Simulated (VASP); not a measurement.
Level of theory: HSE06 screened hybrid, VASP's PBE PAW potentials (set 64) (plane waves; VASP).

The input files of a VASP run:

### POSCAR
```
B32N31
1
    7.2488848260     0.0000000000     0.0000000000
    0.0000000000     7.2488848260     0.0000000000
    0.0000000000     0.0000000000     7.2488848260
B N
32 31
Direct
  0.5009189836   0.0047083850   0.0045271809
  0.7464619655   0.2526736577   0.0041978514
  0.7465494566   0.0046034161   0.2525149977
  0.9994409802   0.0008590431   0.0006896063
  0.2486309483   0.2492919528   0.9954477436
  0.4991916475   0.4983702283   0.9988383839
  0.7518417636   0.7517042529   0.0012934547
  0.2485320694   0.9956128984   0.2490600365
  0.4723198264   0.2682646374   0.2680400248
  0.7582732963   0.5047596801   0.2543720146
  0.4992768224   0.9991278402   0.4981152002
  0.7586928277   0.2544106644   0.5048711640
  0.7519664510   0.0014430580   0.7515105453
  0.0011449065   0.5018970245   0.9992077490
  0.2518407021   0.7500546287   0.9986307206
  0.0009703396   0.2503774984   0.2500785821
  0.2478489106   0.5006096042   0.2450749120
  0.5013140360   0.7477251501   0.2503185798
  0.0011557277   0.9992826219   0.5015624501
  0.2476596272   0.2452969524   0.5002956714
  0.4903648048   0.4385984339   0.4383804449
  0.7486483022   0.7493572500   0.5057467656
  0.2518000110   0.9988135588   0.7497482627
  0.5012696168   0.2504752510   0.7474340898
  0.7486151797   0.5059479694   0.7492957789
  0.9997749652   0.7511352594   0.2508502629
  0.0029735929   0.5004068711   0.5001943372
  0.2563094753   0.7453105795   0.4991238420
  0.0000883578   0.2510873880   0.7510652744
  0.2562828851   0.4995275520   0.7450655063
  0.5055707872   0.7483021435   0.7480756106
  0.0024528040   0.7506954563   0.7504028685
  0.6220088729   0.1335829354   0.1333789345
  0.8752750982   0.3762775325   0.1282549527
  0.8753402817   0.1286300898   0.3761138982
  0.1243082757   0.1239455246   0.1237392183
  0.3661076063   0.3753266051   0.1161639474
  0.6259549776   0.6216444570   0.1282772690
  0.8741579991   0.8772413792   0.1271147910
  0.3660200406   0.1163981449   0.3751169899
  0.8777039919   0.6258063850   0.3773007037
  0.6260992379   0.1283956461   0.6215864960
  0.8779257954   0.3775030656   0.6257789792
  0.8743434138   0.1272355002   0.8769977990
  0.1234543183   0.6269711844   0.1234730834
  0.3761159442   0.8740185984   0.1243376795
  0.1245057305   0.3744197274   0.3741417227
  0.3779267173   0.6188140544   0.3675403773
  0.6251288951   0.8750467300   0.3758045543
  0.1234995331   0.1235566003   0.6267038086
  0.3778016972   0.3676808211   0.6185523284
  0.6353960425   0.6347248107   0.6345238468
  0.8784839370   0.8775539948   0.6261219548
  0.3760828891   0.1245038747   0.8737859513
  0.6250461676   0.3760356687   0.8747252651
  0.8785093040   0.6264367051   0.8773931100
  0.1244504699   0.8723990165   0.3746817182
  0.1290661764   0.6246987595   0.6242917021
  0.3773120478   0.8740168676   0.6245403925
  0.1246028727   0.3751034717   0.8722269228
  0.3772665260   0.6249033988   0.8738247235
  0.6263281985   0.8796728925   0.8794912684
  0.1260918715   0.8754406505   0.8752206989
```

**KPOINTS**
```
Regular mesh
0
G
 1 1 1
```

INCAR:
```
! general
SYSTEM   = B32N31
PREC     = Normal
ENCUT    = 400   ! plane-wave cut-off (eV)
LREAL    = Auto
LASPH    = .True.   ! aspherical one-centre terms
ISYM     = 0
NELECT   = 252.0

! electronic loop
EDIFF    = 1E-5   ! SCF stop (eV)
NELM     = 50   ! most electronic steps
NELMIN   = 4
ALGO     = Normal

! smearing
ISMEAR   = 0
SIGMA    = 0.05   ! width (eV)

! functional
GGA      = PE   ! PBE
LHFCALC  = .True.
AEXX     = 0.25
HFSCREEN = 0.2   ! 1/Angstrom
PRECFOCK = Fast

! ions
ISIF     = 0

! output
LWAVE    = .False.
LCHARG   = .False.
```

POTCAR, in this order: B N (PBE.64 set). Program: vasp_gam. Read from the step before: WAVECAR.

Output

### OSZICAR
```
       N       E                     dE             d eps       ncg     rms          rms(c)
DAV:   1    -0.621526549051E+03   -0.62153E+03   -0.77492E+00   316   0.841E+00    0.265E+00
DAV:   2    -0.621562126777E+03   -0.35578E-01   -0.12558E-01   360   0.892E-01    0.171E+00
DAV:   3    -0.621542512910E+03    0.19614E-01   -0.12570E-02   368   0.314E-01    0.963E-01
DAV:   4    -0.621537377347E+03    0.51356E-02   -0.69278E-03   360   0.206E-01    0.542E-01
DAV:   5    -0.621536076475E+03    0.13009E-02   -0.12645E-03   368   0.929E-02    0.304E-01
DAV:   6    -0.621535651422E+03    0.42505E-03   -0.30339E-04   346   0.506E-02    0.165E-01
DAV:   7    -0.621535528635E+03    0.12279E-03   -0.93613E-05   346   0.291E-02    0.880E-02
DAV:   8    -0.621535493145E+03    0.35490E-04   -0.20018E-05   232   0.149E-02    0.491E-02
DAV:   9    -0.621535482600E+03    0.10545E-04   -0.76863E-06   202   0.962E-03    0.267E-02
DAV:  10    -0.621535479794E+03    0.28058E-05   -0.20006E-06   202   0.454E-03
   1 F= -.62153548E+03 E0= -.62153548E+03  d E =-.775098E-11
```

OUTCAR:
```
------------------------ aborting loop because EDIFF is reached ----------------------------------------
  volume of cell :      380.90
      direct lattice vectors                 reciprocal lattice vectors
     7.248884826  0.000000000  0.000000000     0.137952254  0.000000000  0.000000000
     0.000000000  7.248884826  0.000000000     0.000000000  0.137952254  0.000000000
     0.000000000  0.000000000  7.248884826     0.000000000  0.000000000  0.137952254
  FREE ENERGIE OF THE ION-ELECTRON SYSTEM (eV)
  ---------------------------------------------------
  free  energy   TOTEN  =      -621.5354797939 eV

  energy  without entropy=     -621.5354797938  energy(sigma->0) =     -621.53547979

  exchange ACFDT corr.  =         0.00000000  see jH, gK, PRB 81, 115126
```
(Selected blocks of OUTCAR.)

OUTCAR:
```
 val. band max:        9.0275160263   @ k =   0.0000   0.0000   0.0000

 cond. band min:      11.8791712787   @ k =   0.0000   0.0000   0.0000


 Fermi energy:         9.2621173078

 k-point     1 :       0.0000    0.0000    0.0000
  band No.  band energies     occupation
      1     -15.7295      2.00000
      2     -13.7878      2.00000
      3     -13.7240      2.00000
      4     -13.6998      2.00000
      5     -13.6973      2.00000
      6     -13.5254      2.00000
      7     -13.3392      2.00000
      8     -12.0078      2.00000
      9     -11.9696      2.00000
     10     -11.9465      2.00000
     11     -11.9342      2.00000
     12     -11.9331      2.00000
     13     -11.8996      2.00000
     14     -11.8802      2.00000
     15     -11.8694      2.00000
     16     -11.8342      2.00000
     17     -11.7989      2.00000
     18     -11.5430      2.00000
     19     -11.4540      2.00000
     20     -11.3127      2.00000
     21     -11.2803      2.00000
     22     -10.9710      2.00000
     23     -10.3571      2.00000
     24      -9.8668      2.00000
     25      -9.8337      2.00000
     26      -9.7175      2.00000
     27      -9.6019      2.00000
     28      -9.5530      2.00000
     29      -9.4508      2.00000
     30      -9.4068      2.00000
     31      -9.1018      2.00000
     32      -5.3686      2.00000
     33      -5.2756      2.00000
     34      -5.1623      2.00000
     35      -5.1493      2.00000
     36      -3.4655      2.00000
     37      -3.4264      2.00000
     38      -3.3746      2.00000
     39      -3.3354      2.00000
     40      -2.1979      2.00000
     41      -2.1531      2.00000
     42      -2.1475      2.00000
     43      -2.1341      2.00000
     44      -2.0807      2.00000
     45      -2.0791      2.00000
     46      -2.0650      2.00000
     47      -2.0455      2.00000
     48      -2.0116      2.00000
     49      -1.9726      2.00000
     50      -1.9580      2.00000
     51      -1.9566      2.00000
...
```

This is a single-point run: the ions were held fixed, not relaxed with HSE06.  The cell is charged, with a uniform compensating background. The supercell is sampled at Γ alone, which is coarse: total energies, pressure and levels can be off, energies of defects by several tenths of an eV.

The cell is a supercell with a defect, built from BN (zinc blende): vac_N, charge -1. The cell's shape comes from a PBE relaxation. The run is not spin-polarised, so no state with unpaired spins was tried.
